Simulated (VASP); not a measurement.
Output of a VASP run:

### OUTCAR
```
 ion  position               nearest neighbor table
   1  0.000  0.000  0.000-
   2  0.500  0.500  0.500-
  LATTYP: Found a face centered cubic cell.
 ALAT       =     6.0208700000
 Subroutine PRICEL returns:
 Original cell was already a primitive cell.
 Subroutine GETGRP returns: Found 48 space group operations
The static configuration has the point symmetry O_h .
The dynamic configuration has the point symmetry O_h .
 Subroutine INISYM returns: Found 48 space group operations
 Subroutine IBZKPT returns following result:
 Found     10 irreducible k-points:

 Following reciprocal coordinates:
            Coordinates               Weight
  0.000000  0.000000  0.000000      1.000000
  0.200000  0.000000  0.000000      8.000000
  0.400000  0.000000  0.000000      8.000000
  0.200000  0.200000  0.000000      6.000000
  0.400000  0.200000  0.000000     24.000000
 -0.400000  0.200000  0.000000     24.000000
 -0.200000  0.200000  0.000000     12.000000
  0.400000  0.400000  0.000000      6.000000
 -0.400000  0.400000  0.000000     12.000000
 -0.400000  0.400000  0.200000     24.000000
   k-points           NKPTS =     10   k-points in BZ     NKDIM =     10   number of bands    NBANDS=     14
   number of dos      NEDOS =    301   number of ions     NIONS =      2
   total plane-waves  NPLWV =  13824
   dimension x,y,z NGX =    24 NGY =   24 NGZ =   24
   dimension x,y,z NGXF=    48 NGYF=   48 NGZF=   48
   ions per type =               1   1
   PREC   = normal    normal or accurate (medium, high low for compatibility)
   ISTART =      0    job   : 0-new  1-cont  2-samecut
   ICHARG =      2    charge: 1-file 2-atom 10-const
   ISPIN  =      1    spin polarized calculation?
   LNONCOLLINEAR =      F non collinear calculations
   LSORBIT =      F    spin-orbit coupling
   INIWAV =      1    electr: 0-lowe 1-rand  2-diag
   ENCUT  =  500.0 eV  36.75 Ry    6.06 a.u.   7.76  7.76  7.76*2*pi/ulx,y,z
   NELM   =    100;   NELMIN=  2; NELMDL= -5     # of ELM steps
   EDIFF  = 0.1E-07   stopping-criterion for ELM
   LREAL  =      F    real-space projection
   NLSPLINE    = F    spline interpolate recip. space projectors
   LMAXMIX     =    2 max onsite mixed and CHGCAR
   VOSKOWN=      0    Vosko Wilk Nusair interpolation
   EDIFFG = 0.1E-06   stopping-criterion for IOM
   NSW    =      0    number of steps for IOM
   NBLOCK =      1;   KBLOCK =      1    inner block; outer block
   IBRION =     -1    ionic relax: 0-MD 1-quasi-New 2-CG
   NFREE  =      0    steps in history (QN), initial steepest desc. (CG)
   ISIF   =      2    stress and relaxation
   ISYM   =      2    0-nonsym 1-usesym 2-fastsym
   TEIN   =    0.0    initial temperature
   TEBEG  =    0.0;   TEEND  =   0.0 temperature during run
   SMASS  =  -3.00    Nose mass-parameter (am)
   PSTRESS=    0.0 pullay stress
   NELECT =      20.0000    total number of electrons
   EFERMI =   0.00;   METHOD = LEGACY
   ISMEAR =     0;   SIGMA  =   0.01  broadening in eV -4-tet -1-fermi 0-gaus
   IALGO  =     38    algorithm
   LDIAG  =      T    sub-space diagonalisation (order eigenvalues)
   IMIX   =      4    mixing-type and parameters
     AMIX     =   0.40;   BMIX     =  1.00
     AMIX_MAG =   1.60;   BMIX_MAG =  1.00
     AMIN     =   0.10
   GGA     = PE    functional components
   VOSKOWN =     0    Vosko Wilk Nusair interpolation
   LHFCALC =     F    Hartree Fock is set to
   LHFONE  =     F    Hartree Fock one center treatment
   AEXX    =    0.0000 exact exchange contribution
   IVDW    =     0    specifies the selected vdW correction
   LEPSILON=     F    determine dielectric tensor
   LRPA    =     F    only Hartree local field effects (RPA)
  energy-cutoff  :      500.00
  volume of cell :       54.57
      direct lattice vectors                 reciprocal lattice vectors
     0.000000000  3.010435000  3.010435000    -0.166088954  0.166088954  0.166088954
     3.010435000  0.000000000  3.010435000     0.166088954 -0.166088954  0.166088954
     3.010435000  3.010435000  0.000000000     0.166088954  0.166088954 -0.166088954
...
```

OSZICAR:
```
       N       E                     dE             d eps       ncg     rms          rms(c)
DAV:   1     0.119078942964E+03    0.11908E+03   -0.84148E+03   346   0.822E+03
DAV:   2     0.382516529351E+01   -0.11525E+03   -0.11198E+03   462   0.775E+02
DAV:   3    -0.803475477236E+01   -0.11860E+02   -0.11747E+02   488   0.125E+02
DAV:   4    -0.841475662730E+01   -0.38000E+00   -0.37954E+00   336   0.197E+01
DAV:   5    -0.843262358781E+01   -0.17867E-01   -0.17865E-01   504   0.562E+00    0.322E+00
DAV:   6    -0.824817180367E+01    0.18445E+00   -0.48597E-01   462   0.170E+01    0.187E+00
DAV:   7    -0.824551339874E+01    0.26584E-02   -0.74071E-02   388   0.329E+00    0.989E-01
DAV:   8    -0.824785913671E+01   -0.23457E-02   -0.99753E-03   376   0.416E+00    0.102E-01
DAV:   9    -0.824761062324E+01    0.24851E-03   -0.17664E-03   446   0.216E+00    0.320E-02
DAV:  10    -0.824763770161E+01   -0.27078E-04   -0.12537E-04   396   0.121E-01    0.141E-02
DAV:  11    -0.824764849953E+01   -0.10798E-04   -0.35433E-05   414   0.216E-01    0.677E-03
DAV:  12    -0.824764837583E+01    0.12369E-06   -0.23543E-06   356   0.128E-02    0.267E-03
DAV:  13    -0.824764814751E+01    0.22832E-06   -0.41310E-07   370   0.136E-02    0.572E-04
DAV:  14    -0.824764814741E+01    0.10277E-09   -0.27052E-08   304   0.343E-03
   1 F= -.82476481E+01 E0= -.82476481E+01  d E =-.159986E-28
```

File OUTCAR:
```
------------------------ aborting loop because EDIFF is reached ----------------------------------------
  FORCE on cell =-STRESS in cart. coord.  units (eV):
  Direction    XX          YY          ZZ          XY          YZ          ZX
  --------------------------------------------------------------------------------------
  Total        0.2350655      0.2350655      0.2350655      0.0000000      0.0000000     -0.0000000
  in kB        6.9021082      6.9021082      6.9021082      0.0000000      0.0000000     -0.0000000
  external PRESSURE =       6.9021082 kB  Pullay stress =       0.0000000 kB
  volume of cell :       54.57
      direct lattice vectors                 reciprocal lattice vectors
     0.000000000  3.010435000  3.010435000    -0.166088954  0.166088954  0.166088954
     3.010435000  0.000000000  3.010435000     0.166088954 -0.166088954  0.166088954
     3.010435000  3.010435000  0.000000000     0.166088954  0.166088954 -0.166088954
 POSITION                                       TOTAL-FORCE (eV/Angst)
 -----------------------------------------------------------------------------------
      0.00000      0.00000      0.00000        -0.000000      0.000000      0.000000
      3.01044      3.01044      3.01044         0.000000     -0.000000     -0.000000
 -----------------------------------------------------------------------------------
    total drift:                                0.000000     -0.000000     -0.000000
  FREE ENERGIE OF THE ION-ELECTRON SYSTEM (eV)
  ---------------------------------------------------
  free  energy   TOTEN  =        -8.2476481474 eV

  energy  without entropy=       -8.2476481474  energy(sigma->0) =       -8.24764815
```
(Selected blocks of OUTCAR.)

File POSCAR:
```
SnSe
1
    0.0000000000     3.0104350000     3.0104350000
    3.0104350000     0.0000000000     3.0104350000
    3.0104350000     3.0104350000     0.0000000000
Sn Se
1 1
Direct
  0.0000000000   0.0000000000   0.0000000000
  0.5000000000   0.5000000000   0.5000000000
```

Task: Reconstruct the remaining input files.

Result: One answer among several that fit: the input of the run itself, PBE GGA, plane waves, VASP's PBE PAW potentials (set 64).

### KPOINTS
```
Automatic mesh
0
Gamma
5 5 5
0 0 0
```

**INCAR**
```
# general
SYSTEM=SnSe
PREC  =Normal
ENCUT =500   # plane-wave cut-off (eV)
LREAL =.False.   # projection in real space or not
LASPH =.True.

# electronic loop
EDIFF =1E-8
NELM  =100   # most electronic steps
ALGO  =Normal   # blocked Davidson

# smearing
ISMEAR=0   # Gaussian
SIGMA =0.01   # width (eV)

# functional
GGA   =PE   # PBE

# output
LWAVE =.True.
LCHARG=.False.
```

POTCAR, in this order: Sn_d_GW Se_GW (PBE.64 set). Program: vasp_std.

The structure comes from a computed database's SnSe entry (Fm-3m); how it stands against other phases isn't given here. The cell was not relaxed at this level.
